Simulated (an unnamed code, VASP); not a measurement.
# C in two plane-wave programs, part 3 of 3

One calculation is typed for both programs; each brings its own data sets. How far apart do they land? The cell is taken from a series of runs on this material, whose earlier steps may have relaxed, scaled, displaced or heated it; both programs get it as it stands.

VASP 6.6.1 and the unnamed code.

So far: Set-up; the unnamed code: zone-centre phonons, PBEsol, pair 1; VASP: zone-centre phonons, PBEsol, pair 1; Differences; the unnamed code: zone-centre phonons, PBEsol, pair 2; VASP: zone-centre phonons, PBEsol, pair 2.

## Step 8: VASP: zone-centre phonons, PBEsol, pair 3

Level of this step: PBEsol; plane waves and PAW (C) (VASP).

Second derivatives magnify differences that forces hide, and they need a tight electronic threshold.

INCAR

```
SYSTEM = C
PREC = Accurate
ENCUT = 600
EDIFF = 1E-08
NELM = 120
ISMEAR = 0
SIGMA = 0.01
LREAL = .FALSE.
ALGO = Normal
GGA = PS
NBANDS = 10
LORBIT = 11
LWAVE = .FALSE.
LCHARG = .FALSE.
ISIF = 2
IBRION = 8
LASPH = .TRUE.
GGA_COMPAT = .FALSE.
EFERMI = MIDGAP
NELMDL = -8
KPAR = 2
```

POSCAR

```
C
1.0
    2.5324084318      0.0000000000      0.0000000000
   -1.2662042159      2.1292524609      0.0000000000
    0.0000000000      0.0000000000     23.8000000000
C
2
Direct
    0.3327322609      0.6654645218      0.4201680672
    0.6672677391      0.3345354782      0.4201680672
```

KPOINTS

```
Automatic mesh
0
Gamma
24 24 1
0 0 0
```

Potentials, in the order of the species: C (PBE family, release 64).

Run with:

```sh
> mpirun -np 2 vasp_std
```

Numbers of over 12 decimals in the logs are rounded to 6 here.

What it wrote:

```text
[... set-up lines as in an earlier step ...]
 entering main loop
       N       E                     dE             d eps       ncg     rms          rms(c)
DAV:   1     0.638233628018E+02    0.63823E+02   -0.32924E+03  3148   0.628E+02
DAV:   2    -0.141535307975E+02   -0.77977E+02   -0.63261E+02  4536   0.117E+02
DAV:   3    -0.203010559472E+02   -0.61475E+01   -0.60747E+01  4438   0.478E+01
DAV:   4    -0.203653008060E+02   -0.64245E-01   -0.64224E-01  4918   0.531E+00
[...]
DAV:  23    -0.192423788855E+02   -0.12075E-06   -0.59018E-10  4014   0.126E-04    0.451E-05
DAV:  24    -0.192423789465E+02   -0.61022E-07   -0.59215E-10  3454   0.994E-05    0.919E-06
DAV:  25    -0.192423789513E+02   -0.48118E-08   -0.16670E-11  4014   0.235E-05
   1 F= -.19242379E+02 E0= -.19242379E+02  d E =-.126361-110
 Linear response reoptimize wavefunctions to high precision
DAV:   1    -0.192423789535E+02   -0.21873E-08   -0.43160E-12  3382   0.216E-05
DAV:   2    -0.192423789535E+02    0.50022E-11    0.21994E-12  4902   0.751E-07
 Linear response DOF=           3
 Linear response progress:
[...]
RMM:  13    -0.117618421172E+00    0.19735E-07    0.11197E-08  7142   0.762E-05    0.466E-06
RMM:  14    -0.117618431859E+00   -0.10687E-07   -0.13732E-08  7165   0.763E-05    0.324E-06
RMM:  15    -0.117618422908E+00    0.89506E-08    0.54047E-08  7162   0.628E-05    0.131E-06
 first order change of Fermi-energy   0.12919E+00
 force on displaced ion       1 direction 2 :  -0.000 -51.738   0.000
 Linear response progress:
  Degree of freedom:   3/  3
       N       E                     dE             d eps       ncg     rms          rms(c)
RMM:   1    -0.147129199501E+00   -0.14713E+00    0.55517E-02  5603   0.202E+00
RMM:   2    -0.147549538248E+00   -0.42034E-03   -0.21489E-03  5486   0.306E-01    0.175E-01
RMM:   3    -0.147400370711E+00    0.14917E-03   -0.58305E-04  5955   0.152E-01    0.915E-02
RMM:   4    -0.147617894859E+00   -0.21752E-03   -0.29675E-04  5860   0.107E-01    0.163E-02
[...]
RMM:  11    -0.147459449556E+00   -0.64615E-07   -0.94676E-09  7183   0.226E-04    0.248E-05
RMM:  12    -0.147459420275E+00    0.29281E-07   -0.52829E-09  7129   0.214E-04    0.943E-06
RMM:  13    -0.147459423161E+00   -0.28868E-08    0.16716E-08  7173   0.135E-04    0.489E-06
 first order change of Fermi-energy   0.19162E-04
 force on displaced ion       1 direction 3 :   0.000  -0.000 -16.955
 Linear response finished
```

From OUTCAR (step 8):

```text
  Total       -3.2360583     -0.5525873     -0.0345537      0.0000000      0.0000000      0.0000000
  in kB      -40.4007146     -6.8988005     -0.4313873      0.0000000      0.0000000      0.0000000
  external PRESSURE =     -15.9103008 kB  Pullay stress =       0.0000000 kB

 POSITION                                       TOTAL-FORCE (eV/Angst)
 -----------------------------------------------------------------------------------
      0.00000      1.41694     10.00000         0.000000     -0.006285      0.000000
      1.26620      0.71231     10.00000        -0.000000      0.006285     -0.000000
 -----------------------------------------------------------------------------------
    total drift:                               -0.000000     -0.000000      0.000001

[... 1 part as in an earlier step ...]

[... 1 further part left out ...]
```

## Step 9: unnamed code: zone-centre phonons, PBEsol, pair 3

The same cell, functional and mesh now go to the unnamed code, which takes its cutoff from its data sets.

The cell is taken from a series of runs on this material, whose earlier steps may have relaxed, scaled, displaced or heated it; both programs get it as it stands.

input.yaml

```yaml
crystal:
  lattice:
    - [2.5324084318, 0.0, 0.0]
    - [-1.2662042159, 2.1292524609, 0.0]
    - [0.0, 0.0, 23.8]
  atoms:
    - { symbol: C, position: [0.3327322609, 0.6654645218, 0.4201680672] }
    - { symbol: C, position: [0.6672677391, 0.3345354782, 0.4201680672] }
  periodic: [true, true, false]
kpoints:
  mp_grid: { grid: [24, 24, 1] }
hamiltonian:
  xc: pbesol
  pseudopotentials: { kind: paw, paw: { folder: soft_1 }, xc_functional: pbe }
scf:
  occupations: { method: fixed }
output:
  eigenvalues: true
phonons:
  method: dfpt
```

Run with:

```sh
> dft run input.yaml --threads 4 --pin off --max-ram 16384MiB --backend cpu --events-out ev --progress --plain --runs-dir out
```

What it wrote:

```text
[...]
Crystal: 2 atoms, lattice volume = 128.333 Å³
Basis set: ecut = 420 eV, 2473 PW (Γ), exchange–correlation on 36×36×320 points (8 copies of the dense FFT grid, shifted against one another)
Bands: 8, of which v1, the nominal top of the filled ones, is band 4 counted from 1 (3 counted from 0)
Symmetry: 8 space group operations
[...]
E sigma→0 (E₀):  -493.328696 eV
Fermi energy:    -4.583997 eV
[...]
--- Band table (eV; the first three rows and the last of 157) ---
[...]
° read free of the cell's end (the report's vacuum.weakly_bound_levels)
[...]
ASR residual: 3.215e-4 → 0.000e0 eV/Å²; symmetrization residual: 7.610e-7 eV/Å²
[...]
ASR residual per site (eV/Å²): 3.22e-4 3.22e-4
  Γ frequencies (cm⁻¹): 0.00 0.00 0.00 878.44 1451.27 1527.55
[...]
[key lines of the parts left out:]
SCF converged after 8 iterations
Free energy (F): -493.328696 eV
```

Wall time 16 s (4 threads of Arm Neoverse V1, shared host); peak memory 0.71 GiB.

## Step 10: Differences

What differs besides the data sets and the points named for the pairs above, as far as they apply: fixed occupations in the unnamed code, narrow Gaussian smearing in VASP. Total energies have different zeros and are not compared.

The two programs side by side:

```
             quantity  unnamed   VASP  difference
optical mode 1 (cm⁻¹)   878.4   876.2     +0.26 %
optical mode 2 (cm⁻¹)  1451.3  1455.5     -0.29 %
optical mode 3 (cm⁻¹)  1527.5  1530.6     -0.20 %
```

Modes are paired by rising frequency, not by their patterns, so a pair may set unlike modes beside each other; they are those without the splitting of longitudinal modes. Where the cell holds vacuum, a pressure given here is an average over it and none of the material.

## Step 11: What came out

| Quantity | Value |
| --- | --- |
| r.m.s. difference of the optical zone-centre modes, each program's sorted by frequency (zone-centre phonons, PBEsol, pair 1) | 3.1 cm⁻¹ |
| r.m.s. difference of the optical zone-centre modes, each program's sorted by frequency (zone-centre phonons, PBEsol, pair 2) | 3.0 cm⁻¹ |
| r.m.s. difference of the optical zone-centre modes, each program's sorted by frequency (zone-centre phonons, PBEsol, pair 3) | 3.3 cm⁻¹ |

The r.m.s. difference of the optical zone-centre modes, each program's sorted by frequency is 3.1 cm⁻¹ (zone-centre phonons, PBEsol, pair 1). 1 further pair of this series is not shown here. Such differences can come from data sets, numerical settings and the points named under the comparisons, not from the functional's error against experiment.

[Lines on the potential files, build, host, timing and source positions are cut from VASP's logs without a mark.]

[Logs are printed without paths, hosts, clocks, repeated set-up lines and the standing remarks that a program may print on its own settings, such as how far it seeks lower states.]

[Hosts, paths, dates, database ids (printed as entryN), source tags and the programs' standing remarks are cut or masked in the printed files.]

[VASP runs that did not converge can be left out without a line of their own.]
